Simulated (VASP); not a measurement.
Method: PBE GGA with D3 dispersion (Becke-Johnson damping), VASP's PBE PAW potentials (set 64) (plane waves; VASP).

The input files of a VASP run:

POSCAR:
```
NbC
1.0
  0.0000000000   2.2236926531   2.2236926531
  2.2236926531   0.0000000000   2.2236926531
  2.2236926531   2.2236926531   0.0000000000
Nb C
1 1
Cart
  0.0000000000   0.0000000000   0.0000000000
  2.2236926531   2.2236926531   2.2236926531
```

KPOINTS:
```
K-points
0
G
 16 16 16
0 0 0
```

### INCAR
```
ALGO=Normal
EDIFF=1E-7
ENCUT=520
GGA=PE
ISIF=2
ISMEAR=-5
IVDW=12
LASPH=.TRUE.
LCHARG=.TRUE.
LMAXMIX=4
LORBIT=11
LREAL=.FALSE.
LWAVE=.FALSE.
NEDOS=601
NELM=100
PREC=Accurate
SYSTEM=NbC
```

POTCAR, in this order: Nb_sv C (PBE.64 set). Program: vasp_std.

The resulting files:

File OUTCAR:
```
 ion  position               nearest neighbor table
   1  0.000  0.000  0.000-   2 2.22   2 2.22   2 2.22   2 2.22   2 2.22   2 2.22
   2  0.500  0.500  0.500-   1 2.22   1 2.22   1 2.22   1 2.22   1 2.22   1 2.22
  LATTYP: Found a face centered cubic cell.
 ALAT       =     4.4473853062
 Subroutine PRICEL returns:
 Original cell was already a primitive cell.
 Subroutine GETGRP returns: Found 48 space group operations
The static configuration has the point symmetry O_h .
The dynamic configuration has the point symmetry O_h .
 Subroutine INISYM returns: Found 48 space group operations
 Subroutine IBZKPT returns following result:
 Found    145 irreducible k-points:

 Following reciprocal coordinates:
            Coordinates               Weight
  0.000000  0.000000  0.000000      1.000000
  0.062500  0.000000  0.000000      8.000000
  0.125000  0.000000  0.000000      8.000000
  0.187500  0.000000  0.000000      8.000000
  0.250000  0.000000  0.000000      8.000000
  0.312500  0.000000  0.000000      8.000000
  0.375000  0.000000  0.000000      8.000000
  0.437500  0.000000  0.000000      8.000000
  0.500000  0.000000  0.000000      4.000000
  0.062500  0.062500  0.000000      6.000000
  0.125000  0.062500  0.000000     24.000000
  0.187500  0.062500  0.000000     24.000000
  0.250000  0.062500  0.000000     24.000000
  0.312500  0.062500  0.000000     24.000000
  0.375000  0.062500  0.000000     24.000000
  0.437500  0.062500  0.000000     24.000000
  0.500000  0.062500  0.000000     24.000000
 -0.437500  0.062500  0.000000     24.000000
 -0.375000  0.062500  0.000000     24.000000
 -0.312500  0.062500  0.000000     24.000000
 -0.250000  0.062500  0.000000     24.000000
 -0.187500  0.062500  0.000000     24.000000
 -0.125000  0.062500  0.000000     24.000000
 -0.062500  0.062500  0.000000     12.000000
...
```

### OSZICAR
```
       N       E                     dE             d eps       ncg     rms          rms(c)
DAV:   1     0.149781508733E+03    0.14978E+03   -0.92882E+03  3480   0.142E+03
DAV:   2    -0.147445514781E+02   -0.16453E+03   -0.15749E+03  3956   0.494E+02
DAV:   3    -0.237266426576E+02   -0.89821E+01   -0.86983E+01  5000   0.947E+01
DAV:   4    -0.242652864296E+02   -0.53864E+00   -0.53317E+00  5116   0.230E+01
DAV:   5    -0.242936274889E+02   -0.28341E-01   -0.27724E-01  5460   0.420E+00    0.133E+01
DAV:   6    -0.206463028468E+02    0.36473E+01   -0.18942E+01  5340   0.386E+01    0.394E+00
DAV:   7    -0.205344968998E+02    0.11181E+00   -0.71419E-01  4768   0.910E+00    0.236E+00
DAV:   8    -0.205335067737E+02    0.99013E-03   -0.11048E-01  4860   0.366E+00    0.616E-01
DAV:   9    -0.205315337393E+02    0.19730E-02   -0.20245E-02  4784   0.112E+00    0.301E-01
DAV:  10    -0.205318486010E+02   -0.31486E-03   -0.14018E-03  5312   0.483E-01    0.103E-01
DAV:  11    -0.205317461268E+02    0.10247E-03   -0.47021E-04  4308   0.160E-01    0.237E-02
DAV:  12    -0.205317496732E+02   -0.35464E-05   -0.32208E-05  5272   0.822E-02    0.791E-03
DAV:  13    -0.205317479226E+02    0.17506E-05   -0.98391E-07  5288   0.106E-02    0.522E-03
DAV:  14    -0.205317478089E+02    0.11375E-06   -0.51314E-07  4232   0.120E-02    0.364E-03
DAV:  15    -0.205317478433E+02   -0.34480E-07   -0.42439E-08  2332   0.381E-03
   1 F= -.21525825E+02 E0= -.21525825E+02  d E =0.000000E+00
```

### OUTCAR
```
------------------------ aborting loop because EDIFF is reached ----------------------------------------
 Edisp (eV)   -0.99408
  FORCE on cell =-STRESS in cart. coord.  units (eV):
  Direction    XX          YY          ZZ          XY          YZ          ZX
  --------------------------------------------------------------------------------------
  Total      -0.00337    -0.00337    -0.00337    -0.00000     0.00000    -0.00000
  in kB      -0.24574    -0.24574    -0.24574    -0.00000     0.00000    -0.00000
  external pressure =       -0.25 kB  Pullay stress =        0.00 kB
  volume of cell :       21.99
      direct lattice vectors                 reciprocal lattice vectors
     0.000000000  2.223692653  2.223692653    -0.224851217  0.224851217  0.224851217
     2.223692653  0.000000000  2.223692653     0.224851217 -0.224851217  0.224851217
     2.223692653  2.223692653  0.000000000     0.224851217  0.224851217 -0.224851217
  FREE ENERGIE OF THE ION-ELECTRON SYSTEM (eV)
  ---------------------------------------------------
  free  energy   TOTEN  =       -21.5258251786 eV

  energy  without entropy=      -21.5258251786  energy(sigma->0) =      -21.52582518

 total charge

# of ion       s       p       d       tot
------------------------------------------
    1        2.169   6.089   2.409  10.667
    2        0.883   1.546   0.000   2.429
--------------------------------------------------
tot          3.052   7.635   2.409  13.096
```
(Selected blocks of OUTCAR.)

For a metal the tetrahedron method with Blöchl corrections gives inexact stress and forces.

The compound is NbC in the rock salt structure. It was relaxed first. The electron count is odd and the run is not spin-polarised, which forces a metal.
